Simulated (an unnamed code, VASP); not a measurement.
## Cross-check of Sb between VASP and the unnamed code

Aim: how closely do two programs agree when they are given the same cell, functional and k mesh? Of the first pair: The structure shown is the start of the unnamed-code relaxation below; VASP solves that cell, so the two are compared at the walk's first step.

Method: plane waves, with VASP 6.6.1 beside it; PBEsol, in the unnamed code.

**1. The structure**

The cell holds 2 atoms: 2 Sb. Cell: a = 4.120 Å, b = 4.120 Å, c = 27.080 Å, α = 90.0°, β = 90.0°, γ = 120.0°. Vacuum lies along c. The height across the vacuum is the one that the program set for its solve, not the one typed.

As a file:

```cif
data_structure
_symmetry_space_group_name_H-M 'P 1'
_symmetry_Int_Tables_number 1
_cell_length_a 4.1200
_cell_length_b 4.1200
_cell_length_c 27.0800
_cell_angle_alpha 90.000
_cell_angle_beta 90.000
_cell_angle_gamma 120.000
_cell_volume 398.08
loop_
_atom_site_label
_atom_site_type_symbol
_atom_site_fract_x
_atom_site_fract_y
_atom_site_fract_z
_atom_site_occupancy
Sb1 Sb 0.33333 0.66667 0.39956 1
Sb2 Sb 0.66667 0.33333 0.33900 1
```

**2. The unnamed code: relaxation, PBEsol**

The unnamed code runs on its default PAW (the set named soft_2) files.

The two programs are compared at the cell with which this relaxation starts, whose forces are those of its first step.

The input, input.yaml:

```yaml
crystal:
  lattice:
    - [4.12, 0.0, 0.0]
    - [-2.06, 3.56802, 0.0]
    - [0.0, 0.0, 20.0]
  atoms:
    - { symbol: Sb, position: [0.333333, 0.666667, 0.541] }
    - { symbol: Sb, position: [0.666667, 0.333333, 0.459] }
  periodic: [true, true, false]
kpoints:
  mp_grid: { grid: [9, 9, 1] }
hamiltonian:
  xc: pbesol
scf:
  occupations: { method: gaussian, width: 0.02 }
output:
  forces: true
  stress: true
  eigenvalues: true
  write_density: true
  write_potential: true
  elf: true
  volumetric_format: npy
relax:
  adjacent_minimum: "off"
  f_tol: 0.005
  max_steps: 80
  cell: { stress_2d_tol: 0.02 }
```

Started as:

```
$ dft run input.yaml --threads 8 --pin off --max-ram 14336MiB --backend cpu --events-out ev --progress --plain --runs-dir out
```

Numbers of over 12 decimals in the logs are rounded to 6 here.

What it wrote:

```text
Warning: crystal.periodic: the lattice vector that does not repeat stood 0.000° off the slab's normal, 20.000 Å along it as the deck builds it. The run solves the slab on a vector along the normal, 27.080 Å long, with every atom where it was (on the deck's vector they left 18.36 Å outside them, and the widest stretch free of ions among them is 1.64 Å). A fractional position that the run reports is one of the run's ce [...]
Warning: the atoms were moved onto the symmetric positions of the space group found under crystal.symmetry.tolerance 1.0e-5 (fractional; no operation is sought that the atoms, as they stand in a round, miss by more than twice it, and no atom is moved by as much as it), and the run uses the moved positions. Before a round's move an operation carried an atom to 4.12e-6 Å from where it should land, the largest such dist [...]
[...]
SCF iter   7: F=—  HF=-12815.796571 eV  |F-HF|=—  |Δ(HF+E_count)|=   1.75e-9  Δρ=1.06e-7  dr2=4.28e-11  ethr=4.89e-12  ⟨swp⟩=3.1  Hψ=470  notcnv=0
SCF iter   8: F=-12815.796571 eV  HF=-12815.796571 eV  |F-HF|=9.09e-12  |Δ(HF+E_count)|=  1.13e-10  Δρ=1.12e-8  dr2=3.51e-13  ethr=1.00e-12  ⟨swp⟩=12.0  Hψ=1551  notcnv=0
SCF 3 converged in 8 iterations: F = -12815.796571 eV  dr2 = 3.51e-13
relax step   3: F+E_penalty+E_count = -12815.79657055 eV  Δ(F+E_penalty+E_count) = -1.117e-2 eV  max|allowed force component| = 3.112e-2 eV/Å  Δτ_max = 0.0117 Å  P = -0.576 N/m  Ω = 394.127 Å³  energy of the carried Pulay correction = +1.270e-4 eV  fix = [c, alpha, beta]  reactions: c -0.000 N/m  (8 SCF iters, accepted)
[...]
relax step   4: F+E_penalty+E_count = -12815.80212597 eV  Δ(F+E_penalty+E_count) = -5.555e-3 eV  max|allowed force component| = 1.728e-1 eV/Å  Δτ_max = 0.0202 Å  P = -0.017 N/m  Ω = 380.975 Å³  energy of the carried Pulay correction = +5.585e-4 eV  fix = [c, alpha, beta]  reactions: c -0.000 N/m  (5 SCF iters, dr2 threshold 2.00e-7 eV, accepted)
[...]
relax step   5: F+E_penalty+E_count = -12815.80399040 eV  Δ(F+E_penalty+E_count) = -1.864e-3 eV  max|allowed force component| = 1.812e-3 eV/Å  Δτ_max = 0.0111 Å  P = +0.015 N/m  Ω = 383.018 Å³  energy of the carried Pulay correction = +4.905e-4 eV  fix = [c, alpha, beta]  reactions: c +0.000 N/m  (5 SCF iters, dr2 threshold 2.00e-7 eV, accepted)
[...]
relax step   6: F+E_penalty+E_count = -12815.80346354 eV  Δ(F+E_penalty+E_count) = +5.269e-4 eV  max|allowed force component| = 1.685e-3 eV/Å  Δτ_max = 0.0000 Å  P = +0.016 N/m  Ω = 383.018 Å³  fix = [c, alpha, beta]  reactions: c +0.000 N/m  stress off target by 1.65e-2 N/m on what of the cell is left free  SCF on the basis re-selected at this cell (its energy is not comparable with the rows above)  (6 SCF iters)
basis re-selected at this cell: Δ(F+E_penalty+E_count) = +5.269e-4 eV, ΔP = +0.002 N/m vs the last step (what re-selecting the basis moved, of the pressure what is left beyond the Pulay correction that the steps carried, after the strain that the cell walked since its last selection, with what the two solves' SCF thresholds leave and, on support functions, any second-order correction that the steps lacked; it is no m [...]
SCF converged after 6 iterations
Free energy (F): -12815.803464 eV
Harris-Foulkes:  -12815.803464 eV  (|F-HF|=2.55e-11)
Internal energy: -12815.803464 eV  (E = F + TS)
E sigma→0 (E₀):  -12815.803464 eV
Fermi energy:    -4.190024 eV
--- Per-component energies (eV) ---
  E_band       = -758.887199
  E_kinetic    = 414.385022
  E_local      = -35934.786039  (includes V_loc(G=0)·N_el)
  E_nonlocal   = 728.220884
  E_hartree    = 17606.624336
  E_xc         = -274.039477
  E_vxc        = -191.909374  (∫ρ·V_xc dr)
  E_paw        = -8999.228178  (= ΣΔE_a)
  E_vpaw       = -988.046423  (= ΣTr[D̂ρ^β])
  E_aug_tail   = -0.000004  (compensation charges beyond the density's cutoff)
  E_ewald      = 13642.356278
  E_core_change = 0.663714  (= ΣΔE_core)
  E_smearing   = -0.000000  (= −TS)
  E_closure    = -0.000000  (closes the sum)
  Σ components = -12815.803464   (vs F -12815.803464, Δ=0.00e0)
--- Forces (eV/Å), atoms counted from 1 ---
  atom   1  Sb    -0.00000000     0.00000000    -0.00168550
  atom   2  Sb     0.00000000    -0.00000000     0.00168550
  max |Σ_I F_I| component: 9.25e-18 eV/Å
--- 2D stress c σ (N/m, compression-positive) ---
        0.016476      -0.000000       0.000000
       -0.000000       0.016476       0.000000
        0.000000       0.000000       0.000000
  P = ½ c Tr σ = 0.0165 N/m
--- Band table (eV; the first three rows and the last of 12) ---
  k-point 0: bands = ["-33.3861", "-33.3861", "-33.3014", "-33.3014", "-33.2591", "-33.1809", "-33.1809", "-33.1439", "-33.0938", "-33.0938", "-16.4206", "-11.2688", "-5.5800", "-4.7646", "-4.7646", "-3.0841", "-1.9433", "-1.9433", "-0.4945"]
  k-point 1: bands = ["-33.3850", "-33.3790", "-33.3007", "-33.2970", "-33.2568", "-33.1839", "-33.1813", "-33.1457", "-33.1021", "-33.0942", "-16.2813", "-11.2498", "-5.9315", "-5.5145", "-5.0731", "-2.6650", "-1.8260 (-1.8260°)", "-1.6567", "-0.3059"]
  k-point 2: bands = ["-33.3823", "-33.3590", "-33.2990", "-33.2845", "-33.2494", "-33.1928", "-33.1834", "-33.1509", "-33.1248", "-33.0953", "-15.8716", "-11.3104", "-7.3518", "-5.6487", "-5.4357", "-3.3821", "-1.2673 (-1.2673°)", "-1.2261", "0.0081"]
  k-point 11: bands = ["-33.3764", "-33.2694", "-33.2681", "-33.2681", "-33.2342", "-33.2342", "-33.2078", "-33.1755", "-33.1755", "-33.1022", "-13.4257", "-13.4257", "-8.5708", "-6.7457", "-6.7457", "-3.4773", "-1.2127", "-1.2127", "1.8261"]
  ° read free of the cell's end (the report's vacuum.weakly_bound_levels)
--- Relaxed structure (5 steps of the walk, 4 accepted, 1 SCFs on fresh bases) ---
  F+E_penalty+E_count = -12815.80346354 eV   max|allowed force component| = 1.685e-3 eV/Å   (the final SCF, on the basis selected at the relaxed cell)
  cell:  # Å, volume = 383.0181 Å³
    - [4.041290, 0, 0]
    - [-2.020645, 3.499860, 0]
    - [0, 0, 27.080000]
  atoms:
    - { symbol: Sb, position: [0.333333, 0.666667, 0.399462] }
    - { symbol: Sb, position: [0.666667, 0.333333, 0.339090] }
```

It took 8.7 s on 8 threads of Intel Xeon Platinum 8488C (Sapphire Rapids), shared host.

**3. VASP: single point, PBEsol, start cell, pair 1**

The same cell, functional, mesh and smearing now go to VASP, with its own data sets.

Lines of VASP's logs that name or quote its potential files are left out.

The input, INCAR:

```
SYSTEM = Sb
PREC = Accurate
ENCUT = 400
EDIFF = 1E-06
NELM = 120
ISMEAR = 0
SIGMA = 0.02
LREAL = .FALSE.
ALGO = Normal
GGA = PS
NBANDS = 11
LORBIT = 11
LWAVE = .FALSE.
LCHARG = .FALSE.
ISIF = 2
LDIPOL = .TRUE.
IDIPOL = 3
DIPOL = 0.5 0.5 0.369
LVHAR = .TRUE.
LASPH = .TRUE.
GGA_COMPAT = .FALSE.
EFERMI = MIDGAP
NELMDL = -8
KPAR = 2
```

The input, POSCAR:

```
Sb
1.0
    4.1199970000      0.0000000000      0.0000000000
   -2.0599990000      3.5680220000      0.0000000000
    0.0000000000      0.0000000000     27.0800000000
Sb
2
Direct
    0.3333335077      0.6666668535      0.3995568685
    0.6666668752      0.3333334268      0.3389955687
```

The input, KPOINTS:

```
Automatic mesh
0
Gamma
9 9 1
0 0 0
```

PAW data sets: Sb (PBE family, release 64).

Started as:

```
$ mpirun -np 2 vasp_std
```

What it wrote:

```text
[banner, memory and clock lines left out]
running    2 mpi-ranks, on    1 nodes
 distrk:  each k-point on    1 cores,    2 groups
 distr:  one band on    1 cores,    1 groups

 POSCAR found type information on POSCAR Sb
 POSCAR found :  1 types and       2 ions
|                                                                             |
|               ----> ADVICE to this user running VASP <----                  |
|                                                                             |
|     You enforced a specific xc type in the INCAR file but a different       |
|     [... a line on the potential file left out ...]
|     I HOPE YOU KNOW WHAT YOU ARE DOING!                                     |
|                                                                             |

 LDA part: xc-table for (Slater+PW92), standard interpolation
 POSCAR, INCAR and KPOINTS ok, starting setup
 FFT: planning ... GRIDC
 FFT: planning ... GRID_SOFT
 FFT: planning ... GRID
 WAVECAR not read
 entering main loop
       N       E                     dE             d eps       ncg     rms          rms(c)
DAV:   1     0.491424237698E+02    0.49142E+02   -0.21512E+03   264   0.440E+02
DAV:   2    -0.479261636283E+01   -0.53935E+02   -0.49187E+02   420   0.847E+01
DAV:   3    -0.872873167517E+01   -0.39361E+01   -0.39298E+01   385   0.295E+01
DAV:   4    -0.878027710096E+01   -0.51545E-01   -0.51538E-01   337   0.426E+00
DAV:   5    -0.878211010198E+01   -0.18330E-02   -0.18330E-02   384   0.910E-01
DAV:   6    -0.878215152498E+01   -0.41423E-04   -0.41423E-04   363   0.107E-01
DAV:   7    -0.878215225837E+01   -0.73339E-06   -0.73338E-06   384   0.140E-02
DAV:   8    -0.878215228047E+01   -0.22095E-07   -0.22089E-07   269   0.191E-03    0.281E+00
DAV:   9    -0.874266057826E+01    0.39492E-01   -0.15347E-02   309   0.573E-01    0.173E+00
DAV:  10    -0.871716193137E+01    0.25499E-01   -0.38684E-02   306   0.936E-01    0.988E-02
DAV:  11    -0.871721180540E+01   -0.49874E-04   -0.20573E-03   300   0.239E-01    0.356E-02
DAV:  12    -0.871705068897E+01    0.16112E-03   -0.27772E-04   376   0.839E-02    0.201E-02
DAV:  13    -0.871702747105E+01    0.23218E-04   -0.13591E-04   290   0.468E-02    0.120E-02
DAV:  14    -0.871707791742E+01   -0.50446E-04   -0.40058E-05   330   0.235E-02    0.736E-03
DAV:  15    -0.871725490640E+01   -0.17699E-03   -0.27843E-05   317   0.225E-02    0.303E-03
DAV:  16    -0.871731039404E+01   -0.55488E-04   -0.25728E-06   361   0.624E-03    0.162E-03
DAV:  17    -0.871733827369E+01   -0.27880E-04   -0.20701E-06   315   0.509E-03    0.868E-04
DAV:  18    -0.871736069601E+01   -0.22422E-04   -0.18462E-06   339   0.327E-03    0.513E-04
DAV:  19    -0.871737313407E+01   -0.12438E-04   -0.34039E-07   332   0.154E-03    0.275E-04
DAV:  20    -0.871738080743E+01   -0.76734E-05   -0.30522E-07   282   0.125E-03    0.175E-04
DAV:  21    -0.871738186977E+01   -0.10623E-05   -0.12951E-08   263   0.329E-04    0.733E-05
DAV:  22    -0.871738256975E+01   -0.69998E-06   -0.16941E-08   253   0.276E-04
   1 F= -.87173826E+01 E0= -.87173826E+01  d E =0.000000E+00
```

Parts of OUTCAR (step 3):

```text
ion  position               nearest neighbor table
   1  0.333  0.667  0.400-   2 2.89   2 2.89   2 2.89
   2  0.667  0.333  0.339-   1 2.89   1 2.89   1 2.89

  LATTYP: Found a hexagonal cell.
 ALAT       =     4.1199970000
 C/A-ratio  =     6.5728203200

 Subroutine GETGRP returns: Found 12 space group operations
 (whereof  6 operations were pure point group operations)

The static configuration has the point symmetry C_3v.
 The point group associated with its full space group is D_3d.

 Found     12 irreducible k-points:

   k-points           NKPTS =     12   k-points in BZ     NKDIM =     12   number of bands    NBANDS=     11

   dimension x,y,z NGX =    28 NGY =   28 NGZ =  180
   dimension x,y,z NGXF=    56 NGYF=   56 NGZF=  360

   ENCUT  =  400.0 eV  29.40 Ry    5.42 a.u.   6.72  6.72 44.16*2*pi/ulx,y,z

   NELECT =      10.0000    total number of electrons

 k-points in reciprocal lattice and weights: Automatic mesh
   0.00000000  0.00000000  0.00000000       0.012
   0.11111111  0.00000000  0.00000000       0.074
   0.22222222  0.00000000  0.00000000       0.074
   0.33333333  0.00000000  0.00000000       0.074
   0.44444444  0.00000000  0.00000000       0.074
   0.11111111  0.11111111  0.00000000       0.074
   0.22222222  0.11111111  0.00000000       0.148
   0.33333333  0.11111111  0.00000000       0.148
   0.44444444  0.11111111  0.00000000       0.074
   0.22222222  0.22222222  0.00000000       0.074
   0.33333333  0.22222222  0.00000000       0.148
   0.33333333  0.33333333  0.00000000       0.025

 dipolmoment           0.000000      0.000000      0.000002 electrons x Angstroem

 average (electrostatic) potential at core
       1 -95.1274       2 -95.1274

 E-fermi :  -2.5574

 k-point     1 :       0.0000    0.0000    0.0000
  band No.  band energies     occupation
      1     -14.4701      2.00000
      2      -9.4841      2.00000
      3      -3.7495      2.00000
      4      -3.1871      2.00000
      5      -3.1871      2.00000
      6      -1.6725      0.00000
      7      -0.4038      0.00000
      8      -0.4038      0.00000
      9       1.2459      0.00000
     10       1.4921      0.00000
    ...

 k-point     2 :       0.1111    0.0000    0.0000
  band No.  band energies     occupation
      1     -14.3396      2.00000
      2      -9.4848      2.00000
      3      -4.2850      2.00000
      4      -3.6964      2.00000
      5      -3.4705      2.00000
      6      -1.1459      0.00000
      7      -0.3655      0.00000
      8      -0.1344      0.00000
      9       1.4121      0.00000
     10       1.6358      0.00000
    ...

 k-point     3 :       0.2222    0.0000    0.0000
  band No.  band energies     occupation
      1     -13.9562      2.00000
      2      -9.5986      2.00000
      3      -5.5760      2.00000
      4      -4.0060      2.00000
      5      -3.6573      2.00000
      6      -1.7481      0.00000
      7       0.2531      0.00000
      8       0.2875      0.00000
      9       1.7306      0.00000
     10       2.0563      0.00000
    ...

  Total       -0.8251016     -0.8251015     -0.3343435      0.0000001      0.0000000      0.0000000
  in kB       -3.3208168     -3.3208167     -1.3456444      0.0000005      0.0000000      0.0000000
  external PRESSURE =      -2.6624260 kB  Pullay stress =       0.0000000 kB

  energy-cutoff  :      400.00
  volume of cell :      398.08
      direct lattice vectors                 reciprocal lattice vectors
     4.119997000  0.000000000  0.000000000     0.242718623  0.140133699  0.000000000
    -2.059999000  3.568022000  0.000000000     0.000000000  0.280267330  0.000000000
     0.000000000  0.000000000 27.080000000     0.000000000  0.000000000  0.036927622

 POSITION                                       TOTAL-FORCE (eV/Angst)
 -----------------------------------------------------------------------------------
      0.00000      2.37868     10.82000         0.000000      0.000000     -0.200514
      2.06000      1.18934      9.18000        -0.000000     -0.000000      0.200514
 -----------------------------------------------------------------------------------
    total drift:                               -0.000169     -0.000172      0.000059

  FREE ENERGIE OF THE ION-ELECTRON SYSTEM (eV)
  ---------------------------------------------------
  free  energy   TOTEN  =        -8.7173825697 eV

  energy  without entropy=       -8.7173825697  energy(sigma->0) =       -8.71738257

 vacuum level on the upper side and lower side of the slab         1.723         1.723

 total charge
# of ion       s       p       d       tot
------------------------------------------
    1        1.214   1.160   0.026   2.400
    2        1.214   1.160   0.026   2.400
--------------------------------------------------
tot          2.428   2.319   0.052   4.799

[... 3 further parts left out ...]
```

The run ends at a pressure of -0.27 GPa, with forces up to 0.20 eV/Å.

**4. Comparison**

Known differences besides the potentials themselves: the unnamed code cuts the interaction across the vacuum, VASP repeats the sheet with a dipole correction (LDIPOL); the data sets hold 30 valence electrons in the unnamed code (on its default PAW (the set named soft_2) files) and 10 in VASP; the unnamed code makes its cores anew for this functional, VASP keeps those of its PBE data sets; the unnamed code takes its cutoff from its data sets, VASP runs at 400 eV. Total energies have different zeros and are not compared.

Forces (eV/Å; atoms numbered as in POSCAR):

```csv
atom,"unnamed code x, y, z","VASP x, y, z"
Sb1,"0.000, 0.000, -0.303","0.000, 0.000, -0.201"
Sb2,"0.000, 0.000, 0.303","0.000, 0.000, 0.201"
```

The forces differ by 59 meV/Å r.m.s., which is 51.1 % of the r.m.s. force of 0.116 eV/Å (both taken over all components). Where the cell holds vacuum, a pressure given here is an average over it and none of the material.

**5. Other set-ups**

Further runs change the set-up of one program: the unnamed code's method, potentials or start, or VASP's data sets, cutoff or form of LDA. The table gives that difference for each run.

```csv
run,r.m.s. force difference (meV/Å)
as above,59
VASP with the data sets Sb_d_GW,0.36
```

**6. The unnamed code: relaxation, PBEsol**

This run makes the geometry at which the two programs are then compared.

The structure compared here is the end of the unnamed-code relaxation.

This is the run of step 2 again, met here at its other cell.

**7. VASP: single point, PBEsol, relaxed cell, pair 2**

The same cell, functional, mesh and smearing now go to VASP, with its own data sets.

INCAR is that of step 3.

The input, POSCAR:

```
Sb
1.0
    4.0412897902      0.0000000000      0.0000000000
   -2.0206448951      3.4998596223      0.0000000000
    0.0000000000      0.0000000000     27.0800000000
Sb
2
Direct
    0.3333333333      0.6666666667      0.3994620069
    0.6666666667      0.3333333333      0.3390904303
```

KPOINTS is that of step 3.

Started as:

```
$ mpirun -np 2 vasp_std
```

What it wrote:

```text
[banner, memory and clock lines left out]
running    2 mpi-ranks, on    1 nodes
[...]
[... a notice as in an earlier step ...]

 LDA part: xc-table for (Slater+PW92), standard interpolation
 POSCAR, INCAR and KPOINTS ok, starting setup
[...]
entering main loop
       N       E                     dE             d eps       ncg     rms          rms(c)
DAV:   1     0.512071854624E+02    0.51207E+02   -0.22581E+03   264   0.452E+02
DAV:   2    -0.447940040840E+01   -0.55687E+02   -0.49679E+02   430   0.805E+01
DAV:   3    -0.872820007591E+01   -0.42488E+01   -0.42376E+01   349   0.310E+01
DAV:   4    -0.879970325324E+01   -0.71503E-01   -0.71497E-01   372   0.515E+00
[...]
DAV:  19    -0.873180968523E+01   -0.14244E-04   -0.46358E-07   337   0.174E-03    0.277E-04
DAV:  20    -0.873181727994E+01   -0.75947E-05   -0.31855E-07   279   0.125E-03    0.126E-04
DAV:  21    -0.873181797567E+01   -0.69573E-06   -0.50829E-09   263   0.234E-04
   1 F= -.87318180E+01 E0= -.87318180E+01  d E =0.000000E+00
```

Hardware: 2 MPI ranks of AMD EPYC 7B13 (Zen 3), shared host.

OUTCAR, selected parts (step 7):

```text
  Total        0.0983533      0.0983533      0.1874940      0.0000000      0.0000000     -0.0000000
  in kB        0.4114152      0.4114152      0.7842936      0.0000000      0.0000000     -0.0000000
  external PRESSURE =       0.5357080 kB  Pullay stress =       0.0000000 kB

 POSITION                                       TOTAL-FORCE (eV/Angst)
 -----------------------------------------------------------------------------------
     -0.00000      2.33324     10.81743         0.000000     -0.000000      0.118138
      2.02064      1.16662      9.18257        -0.000000      0.000000     -0.118138
 -----------------------------------------------------------------------------------
    total drift:                                0.000000     -0.000000      0.000040

  FREE ENERGIE OF THE ION-ELECTRON SYSTEM (eV)
  ---------------------------------------------------
  free  energy   TOTEN  =        -8.7318179757 eV

  energy  without entropy=       -8.7318179757  energy(sigma->0) =       -8.73181798

[... 1 part as in an earlier step ...]

[... 2 further parts left out ...]
[key lines of the parts left out:]
E-fermi :  -2.4373
```

The run ends at a pressure of 0.05 GPa, with forces up to 0.12 eV/Å.

(Part 1 of 2 ends here.)

[Lines on the potential files, build, host, timing and source positions are cut from VASP's logs without a mark.]

[Logs are printed without paths, hosts, clocks, repeated set-up lines and the standing remarks that a program may print on its own settings, such as how far it seeks lower states.]

[Hosts, paths, dates, database ids (printed as entryN), source tags and the programs' standing remarks are cut or masked in the printed files.]

[VASP runs that did not converge can be left out without a line of their own.]
